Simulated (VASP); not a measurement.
Runs of VASP 6.6.1 on GaF. The structure is tetragonal, space group P4/mmm (No. 123). Conventional cell: a = 2.888 Å, b = 2.888 Å, c = 3.916 Å, α = 90.00°, β = 90.00°, γ = 90.00°. Ga (site symmetry 4/mmm) has 8 F at 2.83 Å and 4 Ga at 2.89 Å as nearest neighbours. Around F (site symmetry 4/mmm) lie 8 Ga at 2.83 Å and 4 F at 2.89 Å. The cell was built by a generator and needn't be a form met in nature.

```csv
task,level,cell,cutoff (eV),smearing,gap on the mesh (eV),pressure (GPa),relaxed volume (Å³/atom)
relaxation of cell and atoms,RPBE+D3,relaxed,600,fermi-dirac 0.05 eV,2.04,0.0,19.05
relaxation of cell and atoms,RPBE,relaxed,600,fermi-dirac 0.05 eV,(d),0.0,16.89
single point,PBE,as given,520,fermi-dirac 0.05 eV,0.32,-3.9,-
relaxation of cell and atoms,RPBE+D4,relaxed,600,fermi-dirac 0.05 eV,1.73,0.0,17.32
relaxation of cell and atoms,PBE,relaxed,600,gaussian 0.05 eV,1.31,-0.2,15.84
relaxation of the atoms,PBEsol,atoms relaxed,520,gaussian 0.05 eV,0.29,-7.4,-
electrostatic potential,MS2,as given,520,fermi-dirac 0.02 eV,0.25,(b),-
relaxation of cell and atoms,RPBE+D3(BJ),relaxed,600,fermi-dirac 0.05 eV,(a),0.0,(c)
```

Alike in all rows: potentials or basis VASP PAW PBE potentials, release 64 (Ga_d, F); no spin polarisation; k mesh 9 × 9 × 7.

Q: Fill in the values left out.

A: (a) 0.77; (b) -6.7; (c) 13.87; (d) 1.60.

Caveats: an odd mesh through Γ misses points on the zone boundary, where band edges often lie; the PAW data sets were made with another functional, which shifts forces and pressure a little (some runs); the volume moved by over 15 % at a fixed basis, so the end points are rough (some runs); the relaxation stopped at its first step, so nothing moved (some runs).

A k mesh can miss the band edges, and the runs leave out spin-orbit coupling on Ga.

Timing: 8 timed runs behind this (inputs of 2 atoms) needed 16 s to 1.9 min of wall time each (median 76 s), on one MPI rank of AMD EPYC 9R45 (Zen 5) or Intel Xeon 6975P-C (Granite Rapids). For example: PBEsol relaxation, 16 s; PBE single point, 17 s; RPBE cell relaxation, 72 s; RPBE+D3(BJ) cell relaxation, 86 s; RPBE+D3 cell relaxation, 1.8 min; RPBE+D4 cell relaxation, 1.9 min. Launch command: `mpirun -np 1 vasp_std > vasp.out`. The times give a sense of scale, and aren't a controlled comparison. The hosts were shared with other jobs, which can slow a run.
